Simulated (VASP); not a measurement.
# YP (F-43m) in VASP: a series of runs

The runs below take YP through single point, with PBE.

Everything below comes from runs of VASP 6.6.1. Logs are shortened: lines on timing, memory, paths and dates and some standing lists are left out, and cuts for length are marked.

## (1) The cell of the first run

It takes space group F-43m (No. 216, cubic). The conventional cell has a = 6.290 Å, b = 6.290 Å, c = 6.290 Å, α = 90.00°, β = 90.00°, γ = 90.00°. Y (site symmetry -43m) has 4 P at 2.72 Å within 3.6 Å. Within 3.6 Å of P (site symmetry -43m) lie 4 Y at 2.72 Å.

## (2) Single point, PBE

INCAR

```
PREC = Accurate ; ENCUT = 500
EDIFF = 1E-6 ; ISMEAR = 0
SIGMA = 0.01 ; LREAL = F
LASPH = T ; NELM = 120
ALGO = Normal ; ISIF = 2
LWAVE = F ; LCHARG = T
GGA = PE ; LELF = T
LVHAR = T ; NBANDS = 15
GGA_COMPAT = F
```

KPOINTS

```
regular mesh
0
Gamma
  4 4 4
```

POSCAR

```
YP
1.0
    0.0000000000      3.1448956240      3.1448956240
    3.1448956240      0.0000000000      3.1448956240
    3.1448956240      3.1448956240      0.0000000000
Y P
1 1
Direct
    0.0000000000      0.0000000000      0.0000000000
    0.2500000000      0.2500000000      0.2500000000
```

Potentials or basis: VASP PAW PBE potentials, release 64 (Y_sv, P).

Started as:

```console
> cat potpaw_PBE.64/Y_sv/POTCAR potpaw_PBE.64/P/POTCAR > POTCAR
> mpirun -np 1 vasp_std > vasp.out
```

OUTCAR:

```text
PREC = Accurate
   ENCUT = 500
   EDIFF = 1E-6
   ISMEAR = 0
   LREAL = F
   LASPH = T
   NELM = 120
   ISIF = 2
   GGA = PE

 ion  position               nearest neighbor table
   1  0.000  0.000  0.000-   2 2.72   2 2.72   2 2.72   2 2.72
   2  0.250  0.250  0.250-   1 2.72   1 2.72   1 2.72   1 2.72

  LATTYP: Found a face centered cubic cell.
 ALAT       =     6.2897912480

  Lattice vectors:

 A1 = (   0.0000000000,   3.1448956240,   3.1448956240)
 A2 = (   3.1448956240,   0.0000000000,   3.1448956240)
 A3 = (   3.1448956240,   3.1448956240,   0.0000000000)

Analysis of symmetry for initial positions (statically):
=====================================================================
 Subroutine PRICEL returns:
 Original cell was already a primitive cell.

 Routine SETGRP: Setting up the symmetry group for a
 face centered cubic supercell.

 Subroutine GETGRP returns: Found 24 space group operations
 (whereof 24 operations were pure point group operations)
 out of a pool of 48 trial point group operations.

The static configuration has the point symmetry T_d .

Analysis of symmetry for dynamics (positions and initial velocities):
=====================================================================
 Subroutine PRICEL returns:
 Original cell was already a primitive cell.

 Routine SETGRP: Setting up the symmetry group for a
 face centered cubic supercell.

 Subroutine GETGRP returns: Found 24 space group operations
 (whereof 24 operations were pure point group operations)
 out of a pool of 48 trial point group operations.

The dynamic configuration has the point symmetry T_d .

 Subroutine INISYM returns: Found 24 space group operations
 (whereof 24 operations are pure point group operations),
 and found     1 'primitive' translations

----------------------------------------------------------------------------------------

                                     Primitive cell

  volume of cell :      62.2084

  direct lattice vectors                    reciprocal lattice vectors
     0.000000000  3.144895624  3.144895624    -0.158987788  0.158987788  0.158987788
     3.144895624  0.000000000  3.144895624     0.158987788 -0.158987788  0.158987788
     3.144895624  3.144895624  0.000000000     0.158987788  0.158987788 -0.158987788

  length of vectors
     4.447554044  4.447554044  4.447554044     0.275374927  0.275374927  0.275374927

  position of ions in fractional coordinates (direct lattice)
     0.000000000  0.000000000  0.000000000
     0.250000000  0.250000000  0.250000000

  ion indices of the primitive-cell ions
   primitive index   ion index
                 1           1
                 2           2

----------------------------------------------------------------------------------------

 KPOINTS: regular mesh

Automatic generation of k-mesh.
 Grid dimensions read from file:
 generate k-points for:    4    4    4

 Generating k-lattice:

  Cartesian coordinates                     Fractional coordinates (reciprocal lattice)
    -0.039746947  0.039746947  0.039746947     0.250000000  0.000000000  0.000000000
     0.039746947 -0.039746947  0.039746947     0.000000000  0.250000000  0.000000000
     0.039746947  0.039746947 -0.039746947     0.000000000  0.000000000  0.250000000

  Length of vectors
     0.068843732  0.068843732  0.068843732

  Shift w.r.t. Gamma in fractional coordinates (k-lattice)
     0.000000000  0.000000000  0.000000000

 Subroutine IBZKPT returns following result:
 ===========================================

 Found      8 irreducible k-points:

 Following reciprocal coordinates:
            Coordinates               Weight
  0.000000  0.000000  0.000000      1.000000
  0.250000  0.000000  0.000000      8.000000
  0.500000  0.000000  0.000000      4.000000
  0.250000  0.250000  0.000000      6.000000
  0.500000  0.250000  0.000000     24.000000
 -0.250000  0.250000  0.000000     12.000000
  0.500000  0.500000  0.000000      3.000000
 -0.250000  0.500000  0.250000      6.000000
   k-points           NKPTS =      8   k-points in BZ     NKDIM =      8   number of bands    NBANDS=     15
   number of dos      NEDOS =    301   number of ions     NIONS =      2
   total plane-waves  NPLWV =  32768
   dimension x,y,z NGX =    32 NGY =   32 NGZ =   32
   dimension x,y,z NGXF=    64 NGYF=   64 NGZF=   64
   ions per type =               1   1
   NGX,Y,Z   is equivalent  to a cutoff of  11.96, 11.96, 11.96 a.u.
   NGXF,Y,Z  is equivalent  to a cutoff of  23.92, 23.92, 23.92 a.u.
 SYSTEM =  unknown system
   PREC   = accura    normal or accurate (medium, high low for compatibility)
   ISTART =      0    job   : 0-new  1-cont  2-samecut
   ICHARG =      2    charge: 1-file 2-atom 10-const
   ISPIN  =      1    spin polarized calculation?
   LNONCOLLINEAR =      F non collinear calculations
   LSORBIT =      F    spin-orbit coupling
   LASPH  =      T    aspherical Exc in radial PAW
   ENCUT  =  500.0 eV  36.75 Ry    6.06 a.u.   8.11  8.11  8.11*2*pi/ulx,y,z
   NELM   =    120;   NELMIN=  2; NELMDL= -5     # of ELM steps
   EDIFF  = 0.1E-05   stopping-criterion for ELM
   LREAL  =      F    real-space projection
   EDIFFG = 0.1E-04   stopping-criterion for IOM
   NSW    =      0    number of steps for IOM
   IBRION =     -1    ionic relax: 0-MD 1-quasi-New 2-CG
   NFREE  =      0    steps in history (QN), initial steepest desc. (CG)
   ISIF   =      2    stress and relaxation
   ISYM   =      2    0-nonsym 1-usesym 2-fastsym
   POTIM  = 0.5000    time-step for ionic-motion
   TEBEG  =    0.0;   TEEND  =   0.0 temperature during run
   PSTRESS=    0.0 pullay stress
   NELECT =      16.0000    total number of electrons
   NUPDOWN=      -1.0000    fix difference up-down
   EMIN   =  10.00;   EMAX   =-10.00  energy-range for DOS
   EFERMI =   0.00;   METHOD = LEGACY
   ISMEAR =     0;   SIGMA  =   0.01  broadening in eV -4-tet -1-fermi 0-gaus
   EFERMI_NEDOS =   21; number of points for ismear=-14 and -15
   IALGO  =     38    algorithm
   IMIX   =      4    mixing-type and parameters
     AMIX     =   0.40;   BMIX     =  1.00
     AMIX_MAG =   1.60;   BMIX_MAG =  1.00
  volume/ion in A,a.u.               =      31.10       209.90
  Fermi-wavevector in a.u.,A,eV,Ry     =   1.041115  1.967422 14.747625  1.083920
  Thomas-Fermi vector in A             =   2.175721
   LORBIT       =      0    0 simple, 1 ext, 2 COOP (PROOUT), +10 PAW based schemes
   GGA     = PE    functional components
   LHFCALC =     F    Hartree Fock is set to
   AEXX    =    0.0000 exact exchange contribution
   IVDW    =     0    specifies the selected vdW correction
   LEPSILON=     F    determine dielectric tensor
   LRPA    =     F    only Hartree local field effects (RPA)
 non-spin polarized calculation
 Gauss-broadening in eV      SIGMA  =   0.01
  energy-cutoff  :      500.00
  volume of cell :       62.21
 maximum number of plane-waves:      1604
   NGX = 17   NGY = 17   NGZ = 17

 number of electron      16.0000001 magnetization

 Free energy of the ion-electron system (eV)
  ---------------------------------------------------
  ext. energy  EPLUGINS =         0.00000000
  ---------------------------------------------------
  free energy    TOTEN  =       -14.04059849 eV

  energy without entropy =      -14.04059849  energy(sigma->0) =      -14.04059849

 E-fermi :   1.6216     XC(G=0):  -8.4949

 val. band max:        1.4435295367   @ k =   0.5000   0.5000   0.0000
 cond. band min:       3.0850323090   @ k =   0.5000   0.5000   0.0000
 fundamental gap:      1.6415027723
 Fermi energy:         1.6215554073

 k-point     1 :       0.0000    0.0000    0.0000
  band No.  band energies     occupation
      1     -40.1645      2.00000
      2     -20.1362      2.00000
      3     -20.1362      2.00000
      4     -20.1362      2.00000
      5      -7.1099      2.00000
      6       0.6285      2.00000
      7       0.6285      2.00000
      8       0.6285      2.00000
      9       4.4132      0.00000
     10       4.8426      0.00000
     11       4.8426      0.00000
     12       8.3663      0.00000
     13       8.3663      0.00000
     14       8.3663      0.00000
     15      10.4676      0.00000

 k-point     2 :       0.2500    0.0000    0.0000
  band No.  band energies     occupation
      1     -40.1625      2.00000
      2     -20.1823      2.00000
      3     -20.1425      2.00000
      4     -20.1425      2.00000
      5      -6.7974      2.00000
      6       0.0100      2.00000
      7       0.8061      2.00000
      8       0.8061      2.00000
      9       4.6975      0.00000
     10       4.6975      0.00000
     11       5.7704      0.00000
     12       7.2253      0.00000
     13       8.1878      0.00000
     14       8.1878      0.00000
     15       8.7653      0.00000

 k-point     3 :       0.5000    0.0000    0.0000
  band No.  band energies     occupation
      1     -40.1604      2.00000
      2     -20.2275      2.00000
      3     -20.1488      2.00000
      4     -20.1488      2.00000
      5      -6.4767      2.00000
      6      -0.2346      2.00000
      7       0.9367      2.00000
      8       0.9367      2.00000
      9       5.0056      0.00000
     10       5.2406      0.00000
     11       5.2406      0.00000
     12       6.6902      0.00000
     13       6.6902      0.00000
     14       6.7525      0.00000
     15      10.6184      0.00000
[... 55 lines left out ...]
 k-point     7 :       0.5000    0.5000    0.0000
  band No.  band energies     occupation
      1     -40.1591      2.00000
      2     -20.2286      2.00000
      3     -20.1671      2.00000
      4     -20.1671      2.00000
      5      -6.2647      2.00000
      6      -0.5599      2.00000
      7       1.4435      2.00000
      8       1.4435      2.00000
      9       3.0850      0.00000
     10       4.9242      0.00000
     11       5.9835      0.00000
     12       5.9863      0.00000
     13       5.9863      0.00000
     14      10.1255      0.00000
     15      11.0282      0.00000

 k-point     8 :      -0.2500    0.5000    0.2500
  band No.  band energies     occupation
      1     -40.1591      2.00000
      2     -20.2122      2.00000
      3     -20.1837      2.00000
      4     -20.1675      2.00000
      5      -6.2669      2.00000
      6       0.1934      2.00000
      7       0.3886      2.00000
      8       1.4137      2.00000
      9       3.1110      0.00000
     10       4.6366      0.00000
     11       5.7162      0.00000
     12       6.3014      0.00000
     13       7.4383      0.00000
     14      10.2689      0.00000
     15      10.4814      0.00000

------------------------ aborting loop because EDIFF is reached ----------------------------------------

  FORCE on cell =-STRESS in cart. coord.  units (eV):
  Direction    XX          YY          ZZ          XY          YZ          ZX
  --------------------------------------------------------------------------------------
  -------------------------------------------------------------------------------------
  Total       -0.0257361     -0.0257361     -0.0257361     -0.0000000      0.0000000      0.0000000
  in kB       -0.6628330     -0.6628330     -0.6628330     -0.0000000      0.0000000      0.0000000
  external PRESSURE =      -0.6628330 kB  Pullay stress =       0.0000000 kB

 VOLUME and BASIS-vectors are now :
 -----------------------------------------------------------------------------
  energy-cutoff  :      500.00
  volume of cell :       62.21
      direct lattice vectors                 reciprocal lattice vectors
     0.000000000  3.144895624  3.144895624    -0.158987788  0.158987788  0.158987788
     3.144895624  0.000000000  3.144895624     0.158987788 -0.158987788  0.158987788
     3.144895624  3.144895624  0.000000000     0.158987788  0.158987788 -0.158987788

 POSITION                                       TOTAL-FORCE (eV/Angst)
 -----------------------------------------------------------------------------------
      0.00000      0.00000      0.00000        -0.000000     -0.000000     -0.000000
      1.57245      1.57245      1.57245         0.000000      0.000000      0.000000
 -----------------------------------------------------------------------------------
    total drift:                                0.000000      0.000000      0.000000

  FREE ENERGIE OF THE ION-ELECTRON SYSTEM (eV)
  ---------------------------------------------------
  free  energy   TOTEN  =       -14.0405984917 eV

  energy  without entropy=      -14.0405984917  energy(sigma->0) =      -14.04059849
```

Wall time 12 s (1 thread of AMD EPYC 7R43 (Zen 3), shared host); peak memory 0.15 GiB.

What came out:

| Item | Value |
| --- | --- |
| Free energy | -14.0406 eV |
| Pressure | -0.1 GPa |
| Band gap on the k mesh | 1.64 eV |

Levels at points of the mesh, in eV from the valence-band top:
```
           k point  band 4  band 5  band 6  band 7  band 8  band 9  band 10  band 11  band 12  band 13
(0.00, 0.00, 0.00)  -21.58   -8.55   -0.82   -0.82   -0.82    2.97     3.40     3.40     6.92     6.92
(0.50, 0.00, 0.00)  -21.59   -7.92   -1.68   -0.51   -0.51    3.56     3.80     3.80     5.25     5.25
(0.50, 0.50, 0.00)  -21.61   -7.71   -2.00    0.00    0.00    1.64     3.48     4.54     4.54     4.54
```

Caveat: the k points lie up to 0.43 Å⁻¹ apart. A k mesh can miss the band edges.

## (3) Single point, PBE

INCAR

```
SYSTEM = YP
ALGO     = Normal         ! electronic algorithm
EDIFF    = 1E-6           ! SCF threshold, eV
ENCUT    = 500            ! plane-wave cutoff, eV
GGA      = PE             ! functional
GGA_COMPAT= .FALSE.      
ISIF     = 2              ! what is computed and relaxed
ISMEAR   = 0              ! smearing method
LASPH    = .TRUE.         ! aspherical terms in the spheres
LCHARG   = .FALSE.        ! write CHGCAR
LREAL    = .FALSE.        ! projectors in reciprocal space
LWAVE    = .FALSE.        ! write WAVECAR
NBANDS   = 15             ! bands
NELM     = 120            ! most SCF steps
PREC     = Accurate       ! precision mode
SIGMA    = 0.01           ! smearing width, eV
```

KPOINTS

```
k-points
0
G
  4 4 4
  0 0 0
```

POSCAR is that of step 2.

Potentials or basis: VASP PAW PBE potentials, release 64 (Y_sv, P).

Started as:

```console
> cat potpaw_PBE.64/Y_sv/POTCAR potpaw_PBE.64/P/POTCAR > POTCAR
> mpirun -np 1 vasp_std > vasp.out
```

It took 11 s on 1 thread of AMD EPYC 7R43 (Zen 3), shared host; peak memory 0.15 GiB.

It converged, with:

| Quantity | Value |
| --- | --- |
| Free energy | -14.0406 eV |
| Pressure | -0.1 GPa |
| Band gap on the k mesh | 1.64 eV |

Levels at points of the mesh, in eV from the valence-band top:
```csv
k point,band 6,band 7,band 8,band 9,band 10,band 11
"(0.00, 0.00, 0.00)",-0.82,-0.82,-0.82,2.97,3.40,3.40
"(0.50, 0.00, 0.00)",-1.68,-0.51,-0.51,3.56,3.80,3.80
"(0.50, 0.50, 0.00)",-2.00,0.00,0.00,1.64,3.48,4.54
```

Caveat: the k points lie up to 0.43 Å⁻¹ apart.
